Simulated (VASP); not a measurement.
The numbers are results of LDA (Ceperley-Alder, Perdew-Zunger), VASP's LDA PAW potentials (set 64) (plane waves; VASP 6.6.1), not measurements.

The input files of a VASP run:

### INCAR
```
ISIF = 3   ! ions, shape and volume
ALGO = Normal
LREAL = .False.
IBRION = 2   ! conjugate gradients
ISMEAR = 0
NELM = 100   ! most electronic steps
EDIFFG = -0.02
PSTRESS = 450   ! kbar
ENCUT = 500
LMAXMIX = 4   ! l cut-off of mixed one-centre charges
LCHARG = .False.
SIGMA = 0.05   ! width (eV)
LASPH = .True.
EDIFF = 1E-6   ! SCF stop (eV)
SYSTEM = InSb
LWAVE = .False.
NSW = 40   ! most ionic steps
PREC = Accurate
```

**KPOINTS**
```
Automatic mesh
0
Gamma
8 8 8
0 0 0
```

**POSCAR**
```
InSb
1
    0.0000000000     2.8369323580     2.8369323580
    2.8369323580     0.0000000000     2.8369323580
    2.8369323580     2.8369323580    -0.0000000000
In Sb
1 1
Direct
  0.0000000000   0.0000000000   0.0000000000
  0.2500000000   0.2500000000   0.2500000000
```

POTCAR, in this order: In_d Sb (LDA.64 set). Program: vasp_std.

Output of the run:

File OSZICAR:
```
       N       E                     dE             d eps       ncg     rms          rms(c)
DAV:   1     0.115719734505E+03    0.11572E+03   -0.83282E+03   754   0.152E+03
DAV:   2     0.137501484099E+01   -0.11434E+03   -0.11156E+03   784   0.328E+02
DAV:   3    -0.625686804803E+01   -0.76319E+01   -0.75617E+01   952   0.892E+01
DAV:   4    -0.644889093820E+01   -0.19202E+00   -0.19188E+00   943   0.159E+01
DAV:   5    -0.645700050166E+01   -0.81096E-02   -0.81093E-02  1076   0.286E+00    0.820E+00
DAV:   6    -0.619121451991E+01    0.26579E+00   -0.25200E-01   962   0.117E+01    0.441E+00
DAV:   7    -0.610580714583E+01    0.85407E-01   -0.18317E-01   950   0.559E+00    0.105E+00
DAV:   8    -0.610340826020E+01    0.23989E-02   -0.14967E-02  1058   0.189E+00    0.716E-01
DAV:   9    -0.610329434162E+01    0.11392E-03   -0.93719E-04   852   0.246E-01    0.120E-01
DAV:  10    -0.610327094363E+01    0.23398E-04   -0.89946E-05  1041   0.159E-01    0.658E-02
DAV:  11    -0.610326877419E+01    0.21694E-05   -0.17988E-05   954   0.631E-02    0.204E-02
DAV:  12    -0.610326868806E+01    0.86123E-07   -0.54335E-07   482   0.113E-02
   1 F= 0.67223661E+01 E0= 0.67223662E+01  d E =0.672237E+01
```

File OUTCAR:
```
------------------------ aborting loop because EDIFF is reached ----------------------------------------
  FORCE on cell =-STRESS in cart. coord.  units (eV):
  Direction    XX          YY          ZZ          XY          YZ          ZX
  --------------------------------------------------------------------------------------
  Total       12.8490958     12.8490958     12.8490958      0.0000000      0.0000000      0.0000000
  in kB      450.8231512    450.8231512    450.8231512      0.0000000      0.0000000      0.0000000
  external PRESSURE =       0.8231512 kB  Pullay stress =     450.0000000 kB
  volume of cell :       45.66
      direct lattice vectors                 reciprocal lattice vectors
     0.000000000  2.836932358  2.836932358    -0.176246712  0.176246712  0.176246712
     2.836932358  0.000000000  2.836932358     0.176246712 -0.176246712  0.176246712
     2.836932358  2.836932358  0.000000000     0.176246712  0.176246712 -0.176246712
  FREE ENERGIE OF THE ION-ELECTRON SYSTEM (eV)
  ---------------------------------------------------
  free  energy   TOTEN  =        -6.1032686881 eV

  energy  without entropy=       -6.1032685599  energy(sigma->0) =       -6.10326862
  enthalpy is  TOTEN    =         6.7223661156 eV   P V=       12.8256348036

 reached required accuracy - stopping structural energy minimisation
```
(Selected blocks of OUTCAR.)

OUTCAR:
```
 val. band max:       10.3584416614   @ k =   0.0000   0.0000   0.0000

 cond. band min:      10.6405032463   @ k =   0.5000   0.5000   0.0000


 Fermi energy:        10.4987107522

 k-point     1 :       0.0000    0.0000    0.0000
  band No.  band energies     occupation
      1      -5.8816      2.00000
      2      -5.8816      2.00000
      3      -5.8816      2.00000
      4      -5.6050      2.00000
      5      -5.6050      2.00000
      6      -3.8344      2.00000
      7      10.3584      1.99993
      8      10.3584      1.99993
      9      10.3584      1.99993
     10      12.3502      0.00000
     11      12.9583      0.00000
     12      12.9583      0.00000
     13      12.9583      0.00000

 k-point     2 :       0.1250    0.0000    0.0000
  band No.  band energies     occupation
      1      -5.9208      2.00000
      2      -5.8691      2.00000
      3      -5.8691      2.00000
      4      -5.6071      2.00000
      5      -5.6071      2.00000
      6      -3.5836      2.00000
      7       8.2688      2.00000
      8       9.9104      2.00000
      9       9.9104      2.00000
     10      12.3650      0.00000
     11      13.4731      0.00000
     12      13.4731      0.00000
     13      14.3197      0.00000

 k-point     3 :       0.2500    0.0000    0.0000
  band No.  band energies     occupation
      1      -6.0033      2.00000
      2      -5.8418      2.00000
      3      -5.8418      2.00000
      4      -5.6094      2.00000
      5      -5.6094      2.00000
      6      -2.8735      2.00000
      7       5.5287      2.00000
      8       9.1932      2.00000
      9       9.1932      2.00000
     10      11.9316      0.00000
     11      14.0494      0.00000
     12      14.0494      0.00000
     13      16.0072      0.00000

 k-point     4 :       0.3750    0.0000    0.0000
  band No.  band energies     occupation
      1      -6.0748      2.00000
      2      -5.8198      2.00000
      3      -5.8198      2.00000
...
```

Unless said otherwise, spin-orbit coupling is left out, though it shifts the bands of the heavy elements here.

The compound is InSb in the zinc blende structure. It was relaxed first under an external pressure of 45 GPa. The crystal is hypothetical at this pressure: real InSb leaves the zinc blende structure for denser, metallic phases at far lower pressure, but the relaxation keeps the symmetry of the start.
